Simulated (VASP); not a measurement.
# Al3Te3H (Pm-3m) in VASP: notebook

Runs on Al3Te3H. Level: PBE. Tasks: single point, relaxation of cell and atoms.

Program: VASP 6.6.1. These are calculated values, not measurements. Logs are shortened: lines on timing, memory, paths and dates and some standing lists are left out, and cuts for length are marked.

## Step 1: The cell of the first run

The structure is cubic, space group Pm-3m (No. 221). The conventional cell has a = 5.588 Å, b = 5.588 Å, c = 5.588 Å, α = 90.00°, β = 90.00°, γ = 90.00°. Al (site symmetry 4/mmm) is surrounded by 4 Te at 2.79 Å and 2 H at 2.79 Å. Te (site symmetry 4/mmm) is surrounded by 4 Al at 2.79 Å. H (site symmetry m-3m) has 6 Al at 2.79 Å as nearest neighbours.

The cell was built by a generator and needn't be a form met in nature.

## Step 2: Single point, PBE (random cell by space group and Wyckoff sites (Pm-3m, No. 221))

The input, INCAR:

```
PREC     = Accurate       # precision mode
ENCUT    = 520            # plane-wave cutoff, eV
EDIFF    = 1E-7           # SCF threshold, eV
ISMEAR   = 0              # smearing method
SIGMA    = 0.1            # smearing width, eV
LREAL    = F              # projectors in reciprocal space
LASPH    = T              # aspherical terms in the spheres
NELM     = 60             # most SCF steps
ALGO     = Fast           # electronic algorithm
ISIF     = 2              # what is computed and relaxed
LWAVE    = F              # write WAVECAR
LCHARG   = F              # write CHGCAR
GGA      = PE             # functional
NBANDS   = 23             # bands
```

The input, KPOINTS:

```
Automatic mesh
0
Gamma
  8 8 8
```

The input, POSCAR:

```
Al3Te3H
1.0
    5.5883648468      0.0000000000      0.0000000000
    0.0000000000      5.5883648468      0.0000000000
    0.0000000000      0.0000000000      5.5883648468
Al Te H
3 3 1
Direct
    0.0000000000      0.5000000000      0.5000000000
    0.5000000000      0.0000000000      0.5000000000
    0.5000000000      0.5000000000      0.0000000000
    0.5000000000      0.0000000000      0.0000000000
    0.0000000000      0.5000000000      0.0000000000
    0.0000000000      0.0000000000      0.5000000000
    0.5000000000      0.5000000000      0.5000000000
```

Potentials or basis: VASP PAW PBE potentials, release 64 (Al, Te, H).

Run with:

```bash
$ cat potpaw_PBE.64/Al/POTCAR potpaw_PBE.64/Te/POTCAR potpaw_PBE.64/H/POTCAR > POTCAR
$ mpirun -np 1 vasp_std > vasp.out
```

OUTCAR:

```text
PREC = Accurate
   ENCUT = 520
   EDIFF = 1E-7
   ISMEAR = 0
   LREAL = F
   LASPH = T
   NELM = 60
   ISIF = 2
   GGA = PE

 ion  position               nearest neighbor table
   1  0.000  0.500  0.500-   5 2.79   6 2.79   5 2.79   6 2.79
   2  0.500  0.000  0.500-   4 2.79   6 2.79   4 2.79   6 2.79
   3  0.500  0.500  0.000-   4 2.79   5 2.79   4 2.79   5 2.79
   4  0.500  0.000  0.000-   2 2.79   3 2.79   2 2.79   3 2.79
   5  0.000  0.500  0.000-   1 2.79   3 2.79   1 2.79   3 2.79
   6  0.000  0.000  0.500-   1 2.79   2 2.79   1 2.79   2 2.79
   7  0.500  0.500  0.500-

  LATTYP: Found a simple cubic cell.
 ALAT       =     5.5883648468

  Lattice vectors:

 A1 = (   5.5883648468,   0.0000000000,   0.0000000000)
 A2 = (   0.0000000000,   5.5883648468,   0.0000000000)
 A3 = (   0.0000000000,   0.0000000000,   5.5883648468)

Analysis of symmetry for initial positions (statically):
=====================================================================
 Subroutine PRICEL returns:
 Original cell was already a primitive cell.

 Routine SETGRP: Setting up the symmetry group for a
 simple cubic supercell.

 Subroutine GETGRP returns: Found 48 space group operations
 (whereof 48 operations were pure point group operations)
 out of a pool of 48 trial point group operations.

The static configuration has the point symmetry O_h .

Analysis of symmetry for dynamics (positions and initial velocities):
=====================================================================
 Subroutine PRICEL returns:
 Original cell was already a primitive cell.

 Routine SETGRP: Setting up the symmetry group for a
 simple cubic supercell.

 Subroutine GETGRP returns: Found 48 space group operations
 (whereof 48 operations were pure point group operations)
 out of a pool of 48 trial point group operations.

The dynamic configuration has the point symmetry O_h .

 Subroutine INISYM returns: Found 48 space group operations
 (whereof 48 operations are pure point group operations),
 and found     1 'primitive' translations

----------------------------------------------------------------------------------------

                                     Primitive cell

  volume of cell :     174.5236

  direct lattice vectors                    reciprocal lattice vectors
     5.588364847  0.000000000  0.000000000     0.178943220  0.000000000  0.000000000
     0.000000000  5.588364847  0.000000000     0.000000000  0.178943220  0.000000000
     0.000000000  0.000000000  5.588364847     0.000000000  0.000000000  0.178943220

  length of vectors
     5.588364847  5.588364847  5.588364847     0.178943220  0.178943220  0.178943220

  position of ions in fractional coordinates (direct lattice)
     0.000000000  0.500000000  0.500000000
     0.500000000  0.000000000  0.500000000
     0.500000000  0.500000000  0.000000000
     0.500000000  0.000000000  0.000000000
     0.000000000  0.500000000  0.000000000
     0.000000000  0.000000000  0.500000000
     0.500000000  0.500000000  0.500000000

  ion indices of the primitive-cell ions
   primitive index   ion index
                 1           1
                 2           2
                 3           3
                 4           4
                 5           5
                 6           6
                 7           7

----------------------------------------------------------------------------------------

 KPOINTS: Automatic mesh

Automatic generation of k-mesh.
 Grid dimensions read from file:
 generate k-points for:    8    8    8

 Generating k-lattice:

  Cartesian coordinates                     Fractional coordinates (reciprocal lattice)
     0.022367902  0.000000000  0.000000000     0.125000000  0.000000000  0.000000000
     0.000000000  0.022367902  0.000000000     0.000000000  0.125000000  0.000000000
     0.000000000  0.000000000  0.022367902     0.000000000  0.000000000  0.125000000

  Length of vectors
     0.022367902  0.022367902  0.022367902

  Shift w.r.t. Gamma in fractional coordinates (k-lattice)
     0.000000000  0.000000000  0.000000000

 Subroutine IBZKPT returns following result:
 ===========================================

 Found     35 irreducible k-points:

 Following reciprocal coordinates:
            Coordinates               Weight
  0.000000  0.000000  0.000000      1.000000
  0.125000  0.000000  0.000000      6.000000
  0.250000  0.000000  0.000000      6.000000
  0.375000  0.000000  0.000000      6.000000
  0.500000  0.000000  0.000000      3.000000
  0.125000  0.125000  0.000000     12.000000
[... 16 lines left out ...]
  0.375000  0.375000  0.125000     24.000000
  0.500000  0.375000  0.125000     24.000000
 [... further k-points ...]
   k-points           NKPTS =     35   k-points in BZ     NKDIM =     35   number of bands    NBANDS=     23
   number of dos      NEDOS =    301   number of ions     NIONS =      7
   total plane-waves  NPLWV =  74088
   dimension x,y,z NGX =    42 NGY =   42 NGZ =   42
   dimension x,y,z NGXF=    84 NGYF=   84 NGZF=   84
   ions per type =               3   3   1
   NGX,Y,Z   is equivalent  to a cutoff of  12.49, 12.49, 12.49 a.u.
   NGXF,Y,Z  is equivalent  to a cutoff of  24.99, 24.99, 24.99 a.u.
 SYSTEM =  unknown system
   PREC   = accura    normal or accurate (medium, high low for compatibility)
   ISTART =      0    job   : 0-new  1-cont  2-samecut
   ICHARG =      2    charge: 1-file 2-atom 10-const
   ISPIN  =      1    spin polarized calculation?
   LNONCOLLINEAR =      F non collinear calculations
   LSORBIT =      F    spin-orbit coupling
   LASPH  =      T    aspherical Exc in radial PAW
   ENCUT  =  520.0 eV  38.22 Ry    6.18 a.u.  10.39 10.39 10.39*2*pi/ulx,y,z
   NELM   =     60;   NELMIN=  2; NELMDL= -5     # of ELM steps
   EDIFF  = 0.1E-06   stopping-criterion for ELM
   LREAL  =      F    real-space projection
   EDIFFG = 0.1E-05   stopping-criterion for IOM
   NSW    =      0    number of steps for IOM
   IBRION =     -1    ionic relax: 0-MD 1-quasi-New 2-CG
   NFREE  =      0    steps in history (QN), initial steepest desc. (CG)
   ISIF   =      2    stress and relaxation
   ISYM   =      2    0-nonsym 1-usesym 2-fastsym
   POTIM  = 0.5000    time-step for ionic-motion
   TEBEG  =    0.0;   TEEND  =   0.0 temperature during run
   PSTRESS=    0.0 pullay stress
   NELECT =      28.0000    total number of electrons
   NUPDOWN=      -1.0000    fix difference up-down
   EMIN   =  10.00;   EMAX   =-10.00  energy-range for DOS
   EFERMI =   0.00;   METHOD = LEGACY
   ISMEAR =     0;   SIGMA  =   0.10  broadening in eV -4-tet -1-fermi 0-gaus
   EFERMI_NEDOS =   21; number of points for ismear=-14 and -15
   IALGO  =     68    algorithm
   IMIX   =      4    mixing-type and parameters
     AMIX     =   0.40;   BMIX     =  1.00
     AMIX_MAG =   1.60;   BMIX_MAG =  1.00
  volume/ion in A,a.u.               =      24.93       168.25
  Fermi-wavevector in a.u.,A,eV,Ry     =   0.889562  1.681028 10.766563  0.791320
  Thomas-Fermi vector in A             =   2.011138
   LORBIT       =      0    0 simple, 1 ext, 2 COOP (PROOUT), +10 PAW based schemes
   GGA     = PE    functional components
   LHFCALC =     F    Hartree Fock is set to
   AEXX    =    0.0000 exact exchange contribution
   IVDW    =     0    specifies the selected vdW correction
   LEPSILON=     F    determine dielectric tensor
   LRPA    =     F    only Hartree local field effects (RPA)
 non-spin polarized calculation
 RMM-DIIS sequential band-by-band and
 Gauss-broadening in eV      SIGMA  =   0.10
  energy-cutoff  :      520.00
  volume of cell :      174.52
 maximum number of plane-waves:      4714
 NGX is ok and might be reduce to    42
   NGX = 21   NGY = 21   NGZ = 21

 number of electron      28.0000001 magnetization

 Free energy of the ion-electron system (eV)
  ---------------------------------------------------
  ext. energy  EPLUGINS =         0.00000000
  ---------------------------------------------------
  free energy    TOTEN  =       -22.22022605 eV

  energy without entropy =      -22.20730033  energy(sigma->0) =      -22.21376319

 E-fermi :   5.4275     XC(G=0):  -9.0123

 val. band max:        5.4175027582   @ k =   0.5000   0.2500   0.1250
 cond. band min:       5.4457430068   @ k =   0.2500   0.2500   0.2500
 fundamental gap:      0.0282402485
 Fermi energy:         5.4275256769

 k-point     1 :       0.0000    0.0000    0.0000
  band No.  band energies     occupation
      1      -7.1797      2.00000
      2      -5.4969      2.00000
      3      -5.4969      2.00000
      4       0.3425      2.00000
      5       0.3425      2.00000
      6       0.3425      2.00000
[... 15 lines left out ...]
     22       8.3839      0.00000
     23      10.1807      0.00000

 k-point     2 :       0.1250    0.0000    0.0000
  band No.  band energies     occupation
      1      -7.1311      2.00000
      2      -5.5740      2.00000
      3      -5.4803      2.00000
      4       0.0411      2.00000
      5       0.3969      2.00000
      6       0.3969      2.00000
[... 15 lines left out ...]
     22       8.8430      0.00000
     23      10.4552      0.00000

 k-point     3 :       0.2500    0.0000    0.0000
  band No.  band energies     occupation
      1      -6.9904      2.00000
      2      -5.7828      2.00000
      3      -5.4389      2.00000
      4      -0.2695      2.00000
      5       0.5555      2.00000
      6       0.5555      2.00000
[... 15 lines left out ...]
     22       9.7744      0.00000
     23      10.3012      0.00000
[... 495 lines left out ...]
 k-point    23 :       0.3750    0.3750    0.1250
  band No.  band energies     occupation
      1      -6.3905      2.00000
      2      -5.9872      2.00000
      3      -5.7432      2.00000
      4      -1.4987      2.00000
      5      -0.3610      2.00000
      6      -0.2218      2.00000
[... 15 lines left out ...]
     22       9.5659      0.00000
     23       9.8832      0.00000

 k-point    24 :       0.5000    0.3750    0.1250
  band No.  band energies     occupation
      1      -6.2353      2.00000
      2      -6.0867      2.00000
      3      -5.7802      2.00000
      4      -1.6335      2.00000
      5      -0.3844      2.00000
      6      -0.2518      2.00000
[... 15 lines left out ...]
     22       9.3828      0.00000
     23       9.9232      0.00000

 [... further k-points ...]

------------------------ aborting loop because EDIFF is reached ----------------------------------------

  FORCE on cell =-STRESS in cart. coord.  units (eV):
  Direction    XX          YY          ZZ          XY          YZ          ZX
  --------------------------------------------------------------------------------------
  -------------------------------------------------------------------------------------
  Total        0.0367568      0.0367568      0.0367568     -0.0000000     -0.0000000     -0.0000000
  in kB        0.3374377      0.3374377      0.3374377     -0.0000000     -0.0000000     -0.0000000
  external PRESSURE =       0.3374377 kB  Pullay stress =       0.0000000 kB

 VOLUME and BASIS-vectors are now :
 -----------------------------------------------------------------------------
  energy-cutoff  :      520.00
  volume of cell :      174.52
      direct lattice vectors                 reciprocal lattice vectors
     5.588364847  0.000000000  0.000000000     0.178943220  0.000000000  0.000000000
     0.000000000  5.588364847  0.000000000     0.000000000  0.178943220  0.000000000
     0.000000000  0.000000000  5.588364847     0.000000000  0.000000000  0.178943220

 POSITION                                       TOTAL-FORCE (eV/Angst)
 -----------------------------------------------------------------------------------
      0.00000      2.79418      2.79418         0.000000      0.000000      0.000000
      2.79418      0.00000      2.79418         0.000000      0.000000      0.000000
      2.79418      2.79418      0.00000         0.000000      0.000000      0.000000
      2.79418      0.00000      0.00000         0.000000      0.000000      0.000000
      0.00000      2.79418      0.00000         0.000000      0.000000      0.000000
      0.00000      0.00000      2.79418         0.000000      0.000000      0.000000
      2.79418      2.79418      2.79418         0.000000      0.000000      0.000000
 -----------------------------------------------------------------------------------
    total drift:                               -0.000000      0.000000     -0.000000

  FREE ENERGIE OF THE ION-ELECTRON SYSTEM (eV)
  ---------------------------------------------------
  free  energy   TOTEN  =       -22.2202260506 eV

  energy  without entropy=      -22.2073003297  energy(sigma->0) =      -22.21376319
```

Run time: 2 min. Hardware: 1 thread of Intel Xeon Platinum 8375C at 2.90GHz (Ice Lake), shared host; peak memory 0.34 GiB.

Results:

```
Free energy            : -22.2202 eV
Pressure               : 0.0 GPa
Band gap on the k mesh : none (metal or under the smearing width)
```

Levels at points of the mesh, in eV from the Fermi level:
```
           k point  band 11  band 12  band 13  band 14  band 15  band 16  band 17  band 18
(0.00, 0.00, 0.00)    -2.73    -2.73    -0.59    -0.59    -0.59     0.43     2.36     2.36
(0.50, 0.00, 0.00)    -2.12    -1.69    -1.03    -1.03     1.07     1.13     1.13     1.71
(0.50, 0.50, 0.00)    -2.02    -1.53    -0.32    -0.07     1.15     1.15     2.05     2.13
(0.50, 0.50, 0.50)    -1.42     0.06     0.06     2.01     2.01     2.01     2.45     2.72
```

The run has no spin-orbit coupling, so splittings on Te are missing.

## Step 3: Relaxation of cell and atoms, PBE (random cell by space group and Wyckoff sites (Pm-3m, No. 221))

The input, INCAR:

```
SYSTEM = Al3Te3H
ALGO = Fast
EDIFF = 1E-7
EDIFFG = -0.01
ENCUT = 600
GGA = PE
IBRION = 2
ISIF = 3
ISMEAR = 0
LASPH = .TRUE.
LCHARG = .FALSE.
LREAL = .FALSE.
LWAVE = .FALSE.
NELM = 60
NSW = 100
PREC = Accurate
SIGMA = 0.1
```

The input, KPOINTS:

```
k-points
0
G
  8 8 8
  0 0 0
```

Changes to POSCAR since step 2:

```diff
@@ -2,5 +2,5 @@
 1.0
-    5.5883648468      0.0000000000      0.0000000000
-    0.0000000000      5.5883648468      0.0000000000
-    0.0000000000      0.0000000000      5.5883648468
+    5.5807427785      0.0000000000      0.0000000000
+    0.0000000000      5.5807427785      0.0000000000
+    0.0000000000      0.0000000000      5.5807427785
 Al Te H
```

Potentials or basis: VASP PAW PBE potentials, release 64 (Al, Te, H).

Run with:

```bash
$ cat potpaw_PBE.64/Al/POTCAR potpaw_PBE.64/Te/POTCAR potpaw_PBE.64/H/POTCAR > POTCAR
$ mpirun -np 1 vasp_std > vasp.out
```

Run time: 4.6 min. Hardware: 1 thread of Intel Xeon Platinum 8375C at 2.90GHz (Ice Lake), shared host; peak memory 0.42 GiB.

The run converged. Its results:

| Quantity | Value |
| --- | --- |
| Free energy | -22.2204 eV |
| Relaxed volume | 24.95 Å³/atom |
| Relaxed cell | a = 5.589 Å, b = 5.589 Å, c = 5.589 Å, α = 90.00°, β = 90.00°, γ = 90.00° |
| Space group after relaxing (to 0.05 Å) | Pm-3m (No. 221) |
| Energy gained by relaxing | 0.1 meV/atom |
| Ionic steps | 2 |
| Pressure after relaxing | 0.0 GPa |
| Band gap on the k mesh | none (metal or under the smearing width) |

The path:
```tsv
step	energy change (eV)	largest force (eV/Å)	pressure (GPa)	volume (Å³)
1	0.0000	0.0000	0.21	173.81
2	-0.0006	0.0000	0.01	174.63
```

Final structure:
```cif
data_structure
_symmetry_space_group_name_H-M 'P 1'
_symmetry_Int_Tables_number 1
_cell_length_a 5.5895
_cell_length_b 5.5895
_cell_length_c 5.5895
_cell_angle_alpha 90.000
_cell_angle_beta 90.000
_cell_angle_gamma 90.000
_cell_volume 174.63
loop_
_atom_site_label
_atom_site_type_symbol
_atom_site_fract_x
_atom_site_fract_y
_atom_site_fract_z
_atom_site_occupancy
Al1 Al 0.00000 0.50000 0.50000 1
Al2 Al 0.50000 0.00000 0.50000 1
Al3 Al 0.50000 0.50000 0.00000 1
Te1 Te 0.50000 0.00000 0.00000 1
Te2 Te 0.00000 0.50000 0.00000 1
Te3 Te 0.00000 0.00000 0.50000 1
H1 H 0.50000 0.50000 0.50000 1
```

Levels at points of the mesh, in eV from the Fermi level:
```
           k point  band 12  band 13  band 14  band 15  band 16  band 17
(0.00, 0.00, 0.00)    -2.73    -0.59    -0.59    -0.59     0.43     2.36
(0.50, 0.00, 0.00)    -1.69    -1.03    -1.03     1.07     1.13     1.13
(0.50, 0.50, 0.00)    -1.53    -0.32    -0.07     1.15     1.15     2.05
(0.50, 0.50, 0.50)     0.06     0.06     2.01     2.01     2.01     2.44
```

The run has no spin-orbit coupling, so splittings on Te are missing.

## Step 4: Single point, PBE (random cell by space group and Wyckoff sites (Pm-3m, No. 221))

The input, INCAR:

```
PREC     = Accurate       # precision mode
ENCUT    = 520            # plane-wave cutoff, eV
EDIFF    = 1E-6           # SCF threshold, eV
ISMEAR   = 0              # smearing method
SIGMA    = 0.1            # smearing width, eV
LREAL    = False          # projectors in reciprocal space
LASPH    = True           # aspherical terms in the spheres
NELM     = 80             # most SCF steps
ALGO     = Fast           # electronic algorithm
ISIF     = 2              # what is computed and relaxed
LWAVE    = False          # write WAVECAR
LCHARG   = True           # write CHGCAR
GGA      = PE             # functional
LELF     = True           # ELF
LVHAR    = True         
NBANDS   = 23             # bands
```

The input, KPOINTS:

```
Automatic mesh
0
Gamma
  4 4 4
```

Changes to POSCAR since step 3:

```diff
@@ -2,5 +2,5 @@
 1.0
-    5.5807427785      0.0000000000      0.0000000000
-    0.0000000000      5.5807427785      0.0000000000
-    0.0000000000      0.0000000000      5.5807427785
+    4.7664503900      0.0000000000      0.0000000000
+    0.0000000000      4.7664503900      0.0000000000
+    0.0000000000      0.0000000000      4.7664503900
 Al Te H
```

Run with:

```bash
$ cat potpaw_PBE.64/Al/POTCAR potpaw_PBE.64/Te/POTCAR potpaw_PBE.64/H/POTCAR > POTCAR
$ mpirun -np 1 vasp_std > vasp.out
```

Run time: 25 s. Hardware: 1 thread of Intel Xeon Platinum 8375C at 2.90GHz (Ice Lake), shared host; peak memory 0.21 GiB.

The run converged. Its results:

```
Free energy            : -14.6948 eV
Pressure               : 54.7 GPa
Band gap on the k mesh : none (metal or under the smearing width)
```

Levels at points of the mesh, in eV from the Fermi level:
| k point | band 11 | band 12 | band 13 | band 14 | band 15 | band 16 | band 17 | band 18 |
| --- | --- | --- | --- | --- | --- | --- | --- | --- |
| (0.00, 0.00, 0.00) | -1.67 | -1.67 | -1.32 | -1.32 | -1.32 | 0.93 | 1.12 | 1.12 |
| (0.50, 0.00, 0.00) | -3.24 | -2.06 | -2.06 | -0.88 | 0.36 | 0.36 | 1.77 | 2.40 |
| (0.50, 0.50, 0.00) | -4.37 | -2.18 | -1.92 | -0.74 | 2.05 | 2.05 | 2.53 | 2.53 |
| (0.50, 0.50, 0.50) | -1.99 | 0.01 | 0.01 | 2.10 | 2.10 | 2.10 | 2.60 | 4.27 |

Caveat: the pressure on the cell as given is tens of GPa. Spin-orbit coupling is left out, which matters for the levels of Te.

## Step 5: Overview

```csv
task,cell,k mesh,cutoff (eV),gap on the mesh (eV),pressure (GPa)
single point,"random cell by space group and Wyckoff sites (Pm-3m, No. 221)",8 × 8 × 8,520,none,0.0
relaxation of cell and atoms,"relaxed from: random cell by space group and Wyckoff sites (Pm-3m, No. 221)",8 × 8 × 8,600,none,0.0
single point,"random cell by space group and Wyckoff sites (Pm-3m, No. 221)",4 × 4 × 4,520,none,54.7
```

Alike in all rows: level PBE; potentials or basis VASP PAW PBE potentials, release 64 (Al, Te, H); no spin polarisation; smearing gaussian 0.1 eV.

Caveats: the pressure on the cell as given is tens of GPa (some runs).

Absolute energies hang on the potentials; compare differences alone.
